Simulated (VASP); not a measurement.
Output of a VASP run:

File OSZICAR:
```
       N       E                     dE             d eps       ncg     rms          rms(c)
DAV:   1    -0.651196657356E+02   -0.65120E+02   -0.11987E-03  1464   0.128E-01    0.391E-02
DAV:   2    -0.651203432336E+02   -0.67750E-03   -0.83634E-03  1685   0.343E-01    0.708E-02
DAV:   3    -0.651193331018E+02    0.10101E-02   -0.33525E-03  1739   0.228E-01    0.343E-03
DAV:   4    -0.651193425260E+02   -0.94242E-05   -0.10449E-04  1798   0.288E-02    0.354E-03
DAV:   5    -0.651193430785E+02   -0.55249E-06   -0.61025E-06  1401   0.687E-03
   1 F= -.65119343E+02 E0= -.65121776E+02  d E =0.729848E-02
```

**OUTCAR**
```
------------------------ aborting loop because EDIFF is reached ----------------------------------------
  FORCE on cell =-STRESS in cart. coord.  units (eV):
  Direction    XX          YY          ZZ          XY          YZ          ZX
  --------------------------------------------------------------------------------------
  Total       -1.6634931     -4.2390979      0.5088190      0.0000000      0.0000000     -0.1202678
  in kB       -4.4871736    -11.4347145      1.3725090      0.0000000      0.0000000     -0.3244153
  external PRESSURE =      -4.8497930 kB  Pullay stress =       0.0000000 kB
  volume of cell :      593.96
      direct lattice vectors                 reciprocal lattice vectors
     6.990152965  0.000000000  0.000000000     0.143058386  0.000000000  0.000000000
     0.000000000  2.853717442  0.000000000     0.000000000  0.350420117  0.000000000
     0.000000000  0.000000000 29.775636587     0.000000000  0.000000000  0.033584504
 POSITION                                       TOTAL-FORCE (eV/Angst)
 -----------------------------------------------------------------------------------
      4.68943      0.71343      7.93168         0.002450      0.000000     -0.018702
      6.96508      2.14029      8.70817        -0.001181      0.000000     -0.008177
      2.30971      0.71343      9.38326         0.008207     -0.000000     -0.001667
      4.65481      2.14029     10.37910         0.003790      0.000000     -0.004719
      0.01723      0.71343     11.17324        -0.009912     -0.000000      0.000633
      2.34045      2.14029     11.93944         0.000079     -0.000000     -0.011916
      4.66958      0.71343     12.82301         0.007904      0.000000      0.008422
      0.01938      2.14029     13.66239        -0.006087      0.000000     -0.005329
      2.34235      0.71343     14.47593         0.006060      0.000000     -0.012095
      4.64780      2.14029     15.29970        -0.006060     -0.000000      0.012095
      6.97077      0.71343     16.11325         0.006087     -0.000000      0.005329
      2.32057      2.14029     16.95263        -0.007904      0.000000     -0.008422
      4.64970      0.71343     17.83620        -0.000079      0.000000      0.011916
      6.97293      2.14029     18.60239         0.009912      0.000000     -0.000633
      2.33534      0.71343     19.39653        -0.003790      0.000000      0.004719
      4.68044      2.14029     20.39237        -0.008207      0.000000      0.001667
      0.02507      0.71343     21.06747         0.001181     -0.000000      0.008177
      2.30072      2.14029     21.84395        -0.002450      0.000000      0.018702
 -----------------------------------------------------------------------------------
    total drift:                                0.000000      0.000000      0.000000
  FREE ENERGIE OF THE ION-ELECTRON SYSTEM (eV)
  ---------------------------------------------------
  free  energy   TOTEN  =       -65.1193430785 eV

  energy  without entropy=      -65.1266415607  energy(sigma->0) =      -65.12177591

 total charge

# of ion       s       p       d       tot
------------------------------------------
    1        0.478   0.294   0.000   0.772
    2        0.445   0.320   0.000   0.765
    3        0.446   0.314   0.000   0.760
    4        0.434   0.343   0.000   0.778
    5        0.431   0.341   0.000   0.772
    6        0.433   0.336   0.000   0.769
    7        0.425   0.340   0.000   0.766
    8        0.430   0.338   0.000   0.767
    9        0.432   0.337   0.000   0.769
   10        0.432   0.337   0.000   0.769
   11        0.430   0.338   0.000   0.767
   12        0.425   0.340   0.000   0.766
   13        0.433   0.336   0.000   0.769
   14        0.431   0.341   0.000   0.772
   15        0.434   0.343   0.000   0.778
   16        0.446   0.314   0.000   0.760
   17        0.445   0.320   0.000   0.765
   18        0.478   0.294   0.000   0.772
--------------------------------------------------
tot          7.909   5.925   0.000  13.834
```
(Selected blocks of OUTCAR.)

POSCAR:
```
Al(211) slab
1
    6.9901529648     0.0000000000     0.0000000000
    0.0000000000     2.8537174425     0.0000000000
    0.0000000000     0.0000000000    29.7756365873
Al
18
Direct
  0.6708624859   0.2500000000   0.2663816836
  0.9964133054   0.7500000000   0.2924594833
  0.3304240414   0.2500000000   0.3151322956
  0.6659094262   0.7500000000   0.3485770170
  0.0024645874   0.2500000000   0.3752478199
  0.3348216050   0.7500000000   0.4009800599
  0.6680224053   0.2500000000   0.4306544095
  0.0027725414   0.7500000000   0.4588446427
  0.3350925577   0.2500000000   0.4861670703
  0.6649074423   0.7500000000   0.5138329297
  0.9972274586   0.2500000000   0.5411553573
  0.3319775947   0.7500000000   0.5693455905
  0.6651783950   0.2500000000   0.5990199401
  0.9975354126   0.7500000000   0.6247521801
  0.3340905738   0.2500000000   0.6514229830
  0.6695759586   0.7500000000   0.6848677044
  0.0035866946   0.2500000000   0.7075405167
  0.3291375141   0.7500000000   0.7336183164
```

### Question
Write an INCAR and KPOINTS that could have produced this output.

### Answer
This is not unique; one that fits is the input of the run itself, PBE GGA, plane waves, VASP's PBE PAW potentials (set 64).

INCAR:
```
SYSTEM  =  Al(211) slab
PREC  =  Normal; ENCUT  =  400; LREAL  =  Auto
LASPH  =  .TRUE.
EDIFF  =  1E-6; NELM  =  100; NELMIN  =  4
ALGO  =  Normal
ISMEAR  =  1; SIGMA  =  0.1
GGA  =  PE
LWAVE  =  .FALSE.; LCHARG  =  .FALSE.; LORBIT  =  11
LVHAR  =  .TRUE.
DIPOL  =  0.5 0.5 0.5
LDIPOL  =  .TRUE.; IDIPOL  =  3
```

### KPOINTS
```
Automatic mesh
0
Gamma
4 10 1
0 0 0
```

POTCAR, in this order: Al (PBE.64 set). Program: vasp_std. Read from the step before: WAVECAR.

The cell is a thin slab with vacuum, built from Al (fcc): (211) face.
